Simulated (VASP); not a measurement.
# H14CO8 in VASP: further runs

H14CO8 is run at these levels: PBE+D3(BJ); tasks: molecular dynamics, single point.

Everything below comes from runs of VASP 6.6.1. Logs are shortened: lines on timing, memory, paths and dates and some standing lists are left out, and cuts for length are marked.

### 1 The cell of the first run

The cell holds a disordered packing, 23 atoms: a = 6.240 Å, b = 6.240 Å, c = 6.240 Å, α = 90.00°, β = 90.00°, γ = 90.00°.

### 2 Molecular dynamics, PBE+D3(BJ)

The input, INCAR:

```
  PREC = Normal
  ENCUT = 440
  EDIFF = 1E-5
  ISMEAR = -1
  SIGMA = 0.05
  LREAL = False
  LASPH = True
  NELM = 120
  ALGO = Normal
  ISIF = 2
  LWAVE = False
  LCHARG = False
  GGA = PE
  IVDW = 12
  IBRION = 0
  NSW = 40
  POTIM = 0.75
  TEBEG = 250.0
  TEEND = 250.0
  ISYM = 0
  NELMIN = 4
  RANDOM_SEED = 463965 0 0
  MDALGO = 3
  LANGEVIN_GAMMA = 20 20 20
  GGA_COMPAT = False
  MAXMIX = 40
```

The input, KPOINTS:

```
regular mesh
0
Gamma
  1 1 1
```

The input, POSCAR:

```
H14CO8
1.0
    6.2402510000      0.0000000000      0.0000000000
    0.0000000000      6.2402510000      0.0000000000
    0.0000000000      0.0000000000      6.2402510000
O H C
8 14 1
Direct
    0.8398903900      0.5255629000      0.1820044700
    0.4980463900      0.7183137500      1.0381839100
    0.9612399100      0.7401972500      0.5256996300
    0.9516727300      0.0176803800      0.0024364300
    0.7917012700      0.1712240300      0.6103345600
    0.3591218300      0.6364000700      0.6387278600
    0.2280209800      0.2936672900      0.1179130900
    0.4940162900      0.0987086900      0.2711518100
    0.7286026300      0.6078097300      0.1004361600
    0.9700472400      0.5220434400      0.0964198100
    0.4717174100      0.8634272400      1.0903040800
    0.4374085800      0.7039901200      0.8912909400
    0.9305917500      0.8932471800      0.5239195100
    0.9146720700      0.6782499000      0.3849218100
    0.8929253200      0.0591103900     -0.1388738300
    0.8366111200      0.0570454800      0.1010152200
    0.8478428400      0.3163371600      0.5798021500
    0.6745666500      0.1522942300      0.5056487400
    0.4470677700      0.7184176400      0.5398882000
    0.2093898600      0.6770958600      0.5983407800
    0.1433653100      0.1578564900      0.0713359600
    0.4590558200      0.4239274800      0.2952655600
    0.4019857300      0.2701939900      0.2307192300
```

Potentials or basis: VASP PAW PBE potentials, release 64 (O, H, C).

Command:

```bash
> cat potpaw_PBE.64/O/POTCAR potpaw_PBE.64/H/POTCAR potpaw_PBE.64/C/POTCAR > POTCAR
> mpirun -np 1 vasp_gam > vasp.out
```

OUTCAR:

```text
PREC = Normal
   ENCUT = 440
   EDIFF = 1E-5
   ISMEAR = -1
   LREAL = False
   LASPH = True
   NELM = 120
   ISIF = 2
   GGA = PE
   IVDW = 12
   IBRION = 0
   NSW = 40
   POTIM = 0.75
   TEBEG = 250.0
   ISYM = 0
   NELMIN = 4
 IVDW          = 12

 ion  position               nearest neighbor table
   1  0.840  0.526  0.182-  10 0.97   9 1.00
   2  0.498  0.718  0.038-  11 0.98  12 1.00
   3  0.961  0.740  0.526-  13 0.97  14 1.00
   4  0.952  0.018  0.002-  16 0.98  15 0.99
   5  0.792  0.171  0.610-  18 0.99  17 0.99
   6  0.359  0.636  0.639-  19 0.97  20 1.00
   7  0.228  0.294  0.118-  21 1.04  23 1.30
   8  0.494  0.099  0.271-  23 1.24
   9  0.729  0.608  0.100-   1 1.00
  10  0.970  0.522  0.096-   1 0.97
  11  0.472  0.863  0.090-   2 0.98
  12  0.437  0.704  0.891-   2 1.00
  13  0.931  0.893  0.524-   3 0.97
  14  0.915  0.678  0.385-   3 1.00
  15  0.893  0.059  0.861-   4 0.99
  16  0.837  0.057  0.101-   4 0.98
  17  0.848  0.316  0.580-   5 0.99
  18  0.675  0.152  0.506-   5 0.99
  19  0.447  0.718  0.540-   6 0.97
  20  0.209  0.677  0.598-   6 1.00
  21  0.143  0.158  0.071-   7 1.04
  22  0.459  0.424  0.295-  23 1.10
  23  0.402  0.270  0.231-  22 1.10   8 1.24   7 1.30

IMPORTANT INFORMATION: All symmetrisations will be switched off!
NOSYMM: (Re-)initialisation of all symmetry stuff for point group C_1.

----------------------------------------------------------------------------------------

                                     Primitive cell

  volume of cell :     242.9999

  direct lattice vectors                    reciprocal lattice vectors
     6.240251000  0.000000000  0.000000000     0.160249964  0.000000000  0.000000000
     0.000000000  6.240251000  0.000000000     0.000000000  0.160249964  0.000000000
     0.000000000  0.000000000  6.240251000     0.000000000  0.000000000  0.160249964

  length of vectors
     6.240251000  6.240251000  6.240251000     0.160249964  0.160249964  0.160249964

  position of ions in fractional coordinates (direct lattice)
     0.839890390  0.525562900  0.182004470
     0.498046390  0.718313750  0.038183910
     0.961239910  0.740197250  0.525699630
     0.951672730  0.017680380  0.002436430
     0.791701270  0.171224030  0.610334560
     0.359121830  0.636400070  0.638727860
[... 15 lines left out ...]
     0.459055820  0.423927480  0.295265560
     0.401985730  0.270193990  0.230719230

  ion indices of the primitive-cell ions
   primitive index   ion index
                 1           1
                 2           2
                 3           3
                 4           4
                 5           5
                 6           6
[... 15 lines left out ...]
                22          22
                23          23

----------------------------------------------------------------------------------------

 KPOINTS: regular mesh

Automatic generation of k-mesh.
 Grid dimensions read from file:
 generate k-points for:    1    1    1

 Generating k-lattice:

  Cartesian coordinates                     Fractional coordinates (reciprocal lattice)
     0.160249964  0.000000000  0.000000000     1.000000000  0.000000000  0.000000000
     0.000000000  0.160249964  0.000000000     0.000000000  1.000000000  0.000000000
     0.000000000  0.000000000  0.160249964     0.000000000  0.000000000  1.000000000

  Length of vectors
     0.160249964  0.160249964  0.160249964

  Shift w.r.t. Gamma in fractional coordinates (k-lattice)
     0.000000000  0.000000000  0.000000000

 Subroutine IBZKPT returns following result:
 ===========================================

 Found      1 irreducible k-points:

 Following reciprocal coordinates:
            Coordinates               Weight
  0.000000  0.000000  0.000000      1.000000
   k-points           NKPTS =      1   k-points in BZ     NKDIM =      1   number of bands    NBANDS=     45
   number of dos      NEDOS =    301   number of ions     NIONS =     23
   total plane-waves  NPLWV =  32768
   dimension x,y,z NGX =    32 NGY =   32 NGZ =   32
   dimension x,y,z NGXF=    64 NGYF=   64 NGZF=   64
   ions per type =               8  14   1
   NGX,Y,Z   is equivalent  to a cutoff of   8.53,  8.53,  8.53 a.u.
   NGXF,Y,Z  is equivalent  to a cutoff of  17.05, 17.05, 17.05 a.u.
 SYSTEM =  unknown system
   PREC   = normal    normal or accurate (medium, high low for compatibility)
   ISTART =      0    job   : 0-new  1-cont  2-samecut
   ICHARG =      2    charge: 1-file 2-atom 10-const
   ISPIN  =      1    spin polarized calculation?
   LNONCOLLINEAR =      F non collinear calculations
   LSORBIT =      F    spin-orbit coupling
   LASPH  =      T    aspherical Exc in radial PAW
   ENCUT  =  440.0 eV  32.34 Ry    5.69 a.u.  10.67 10.67 10.67*2*pi/ulx,y,z
   NELM   =    120;   NELMIN=  4; NELMDL= -5     # of ELM steps
   EDIFF  = 0.1E-04   stopping-criterion for ELM
   LREAL  =      F    real-space projection
   EDIFFG = 0.1E-03   stopping-criterion for IOM
   NSW    =     40    number of steps for IOM
   IBRION =      0    ionic relax: 0-MD 1-quasi-New 2-CG
   NFREE  =      0    steps in history (QN), initial steepest desc. (CG)
   ISIF   =      2    stress and relaxation
   ISYM   =      0    0-nonsym 1-usesym 2-fastsym
   POTIM  = 0.7500    time-step for ionic-motion
   TEBEG  =  250.0;   TEEND  = 250.0 temperature during run
   PSTRESS=    0.0 pullay stress
   NELECT =      66.0000    total number of electrons
   NUPDOWN=      -1.0000    fix difference up-down
   EMIN   =  10.00;   EMAX   =-10.00  energy-range for DOS
   EFERMI =   0.00;   METHOD = LEGACY
   ISMEAR =    -1;   SIGMA  =   0.05  broadening in eV -4-tet -1-fermi 0-gaus
   EFERMI_NEDOS =   21; number of points for ismear=-14 and -15
   IALGO  =     38    algorithm
   IMIX   =      4    mixing-type and parameters
     AMIX     =   0.40;   BMIX     =  1.00
     AMIX_MAG =   1.60;   BMIX_MAG =  1.00
  volume/ion in A,a.u.               =      10.57        71.30
  Fermi-wavevector in a.u.,A,eV,Ry     =   1.060199  2.003486 15.293249  1.124022
  Thomas-Fermi vector in A             =   2.195572
   LORBIT       =      0    0 simple, 1 ext, 2 COOP (PROOUT), +10 PAW based schemes
   GGA     = PE    functional components
   LHFCALC =     F    Hartree Fock is set to
   AEXX    =    0.0000 exact exchange contribution
   IVDW    =    12    specifies the selected vdW correction
   LEPSILON=     F    determine dielectric tensor
   LRPA    =     F    only Hartree local field effects (RPA)
 molecular dynamics for ions
 non-spin polarized calculation
  energy-cutoff  :      440.00
  volume of cell :      243.00
 maximum number of plane-waves:      2521
   NGX = 21   NGY = 21   NGZ = 21

--------------------------------------- Ionic step        1  -------------------------------------------

 number of electron      65.9999987 magnetization

 Free energy of the ion-electron system (eV)
  ---------------------------------------------------
  ext. energy  EPLUGINS =         0.00000000
  ---------------------------------------------------
  free energy    TOTEN  =      -118.13521575 eV

  energy without entropy =     -118.13521575  energy(sigma->0) =     -118.13521575

------------------------ aborting loop because EDIFF is reached ----------------------------------------

 Edisp (eV)   -0.82549

 E8    (eV) :    -0.1735

  FORCE on cell =-STRESS in cart. coord.  units (eV):
  Direction    XX          YY          ZZ          XY          YZ          ZX
  --------------------------------------------------------------------------------------
  -------------------------------------------------------------------------------------
  Total      -1.39840    -1.88998    -2.22910    -0.21015     0.44660     0.15906
  in kB      -9.22008   -12.46124   -14.69720    -1.38559     2.94459     1.04871
  external pressure =      -12.13 kB  Pullay stress =        0.00 kB

 VOLUME and BASIS-vectors are now :
 -----------------------------------------------------------------------------
  energy-cutoff  :      440.00
  volume of cell :      243.00
      direct lattice vectors                 reciprocal lattice vectors
     6.240251000  0.000000000  0.000000000     0.160249964  0.000000000  0.000000000
     0.000000000  6.240251000  0.000000000     0.000000000  0.160249964  0.000000000
     0.000000000  0.000000000  6.240251000     0.000000000  0.000000000  0.160249964
[... 175 lines left out ...]
  energy  without entropy=     -118.8752670647  energy(sigma->0) =     -118.87526706

  ENERGY OF THE ELECTRON-ION-THERMOSTAT SYSTEM (eV)
  ---------------------------------------------------
% ion-electron   TOTEN  =      -118.875267  see above
  kinetic energy EKIN   =         0.685789
  kin. lattice  EKIN_LAT=         0.000000  (temperature  230.67 K)
  nose potential ES     =         0.000000
  nose kinetic   EPS    =         0.000000
  ---------------------------------------------------
  total energy   ETOTAL =      -118.189478 eV

[... ionic steps 4 to 37 ...]

--------------------------------------- Ionic step       38  -------------------------------------------

 number of electron      66.0000038 magnetization

------------------------ aborting loop because EDIFF is reached ----------------------------------------

 Edisp (eV)   -0.82428

 E8    (eV) :    -0.1731

  FORCE on cell =-STRESS in cart. coord.  units (eV):
  Direction    XX          YY          ZZ          XY          YZ          ZX
  --------------------------------------------------------------------------------------
  -------------------------------------------------------------------------------------
  Total      -2.79746    -2.13282    -2.14755    -0.25293     0.06940    -1.10032
  in kB     -18.44457   -14.06236   -14.15948    -1.66763     0.45757    -7.25478
  external pressure =      -15.56 kB  Pullay stress =        0.00 kB
[... 115 lines left out ...]
  ENERGY OF THE ELECTRON-ION-THERMOSTAT SYSTEM (eV)
  ---------------------------------------------------
% ion-electron   TOTEN  =      -118.554252  see above
  kinetic energy EKIN   =         0.642731
  kin. lattice  EKIN_LAT=         0.000000  (temperature  216.19 K)
  nose potential ES     =         0.000000
  nose kinetic   EPS    =         0.000000
  ---------------------------------------------------
  total energy   ETOTAL =      -117.911521 eV

--------------------------------------- Ionic step       40  -------------------------------------------

 number of electron      66.0000033 magnetization

 Free energy of the ion-electron system (eV)
  ---------------------------------------------------
  ext. energy  EPLUGINS =         0.00000000
  ---------------------------------------------------
  free energy    TOTEN  =      -117.70923860 eV

  energy without entropy =     -117.70923860  energy(sigma->0) =     -117.70923860

 E-fermi :  -2.2062     XC(G=0):  -6.8478

 val. band max:       -3.5050309107   @ k =   0.0000   0.0000   0.0000
 cond. band min:       1.5035245863   @ k =   0.0000   0.0000   0.0000
 fundamental gap:      5.0085554970
 Fermi energy:        -2.2061758589

 k-point     1 :       0.0000    0.0000    0.0000
  band No.  band energies     occupation
      1     -24.9527      2.00000
      2     -22.4221      2.00000
      3     -22.3656      2.00000
      4     -22.0007      2.00000
      5     -21.8986      2.00000
      6     -21.5033      2.00000
[... 91 lines left out ...]
  FREE ENERGIE OF THE ION-ELECTRON SYSTEM (eV)
  ---------------------------------------------------
  free  energy   TOTEN  =      -118.5335045014 eV

  energy  without entropy=     -118.5335045014  energy(sigma->0) =     -118.53350450

  ENERGY OF THE ELECTRON-ION-THERMOSTAT SYSTEM (eV)
  ---------------------------------------------------
% ion-electron   TOTEN  =      -118.533505  see above
  kinetic energy EKIN   =         0.601941
  kin. lattice  EKIN_LAT=         0.000000  (temperature  202.47 K)
  nose potential ES     =         0.000000
  nose kinetic   EPS    =         0.000000
  ---------------------------------------------------
  total energy   ETOTAL =      -117.931563 eV
```

Run time: 5 min. Hardware: 1 thread of Intel Xeon 8481C, shared host; peak memory 0.22 GiB.

Results:

| Quantity | Value |
| --- | --- |
| Dispersion energy per atom | -0.036 eV |

Step by step:
```tsv
step	potential energy change (eV)	largest force (eV/Å)	pressure (GPa)	volume (Å³)	temperature (K)
1	0.0000	0.7383	-1.21	243.00	255
2	0.0215	0.8472	-0.96	243.00	256
3	0.0854	1.4350	-0.70	243.00	231
4	0.1501	1.6522	-0.65	243.00	207
5	0.1852	1.7517	-1.01	243.00	201
6	0.2054	2.0100	-1.47	243.00	189
7	0.2326	2.2509	-1.92	243.00	176
8	0.2703	2.3037	-2.31	243.00	169
9	0.3145	2.1940	-2.56	243.00	156
10	0.3519	1.9996	-2.69	243.00	137
11	0.3570	1.9336	-2.61	243.00	130
12	0.3289	1.5844	-2.55	243.00	141
13	0.2770	1.0918	-2.42	243.00	162
14	0.2428	1.2173	-2.27	243.00	180
15	0.2353	1.5536	-2.11	243.00	185
16	0.2439	1.7601	-1.88	243.00	188
17	0.2553	1.5745	-1.69	243.00	202
18	0.2704	1.6461	-1.66	243.00	210
19	0.2924	1.7189	-1.66	243.00	198
20	0.3106	1.8569	-1.71	243.00	183
21	0.3348	2.2090	-1.79	243.00	170
22	0.3562	2.5115	-1.78	243.00	163
23	0.3711	2.6987	-1.70	243.00	164
24	0.3782	2.7781	-1.69	243.00	159
25	0.3748	2.7912	-1.72	243.00	152
26	0.3557	2.6509	-1.70	243.00	161
27	0.3377	2.4651	-1.79	243.00	182
28	0.3262	2.2300	-1.85	243.00	195
29	0.3194	1.8948	-1.91	243.00	192
30	0.3077	1.5875	-2.01	243.00	204
31	0.2962	1.5286	-2.09	243.00	215
32	0.2930	1.5481	-2.11	243.00	221
33	0.3048	1.7272	-2.03	243.00	229
34	0.3253	1.4742	-1.75	243.00	224
35	0.3627	2.2471	-1.55	243.00	212
36	0.3981	2.4785	-1.41	243.00	205
37	0.4143	2.5804	-1.45	243.00	210
38	0.4071	2.8590	-1.56	243.00	220
39	0.4064	3.0625	-1.61	243.00	216
40	0.4272	3.1871	-1.63	243.00	202
```

Caveat: the k points lie up to 1.01 Å⁻¹ apart, too coarse for converged energies, forces and pressures; the cutoff is under 1.25 times the usual one of these potentials, so pressure, stress and relaxed cells hold a basis-set (Pulay) error.

(Continued in part 2 of 2.)
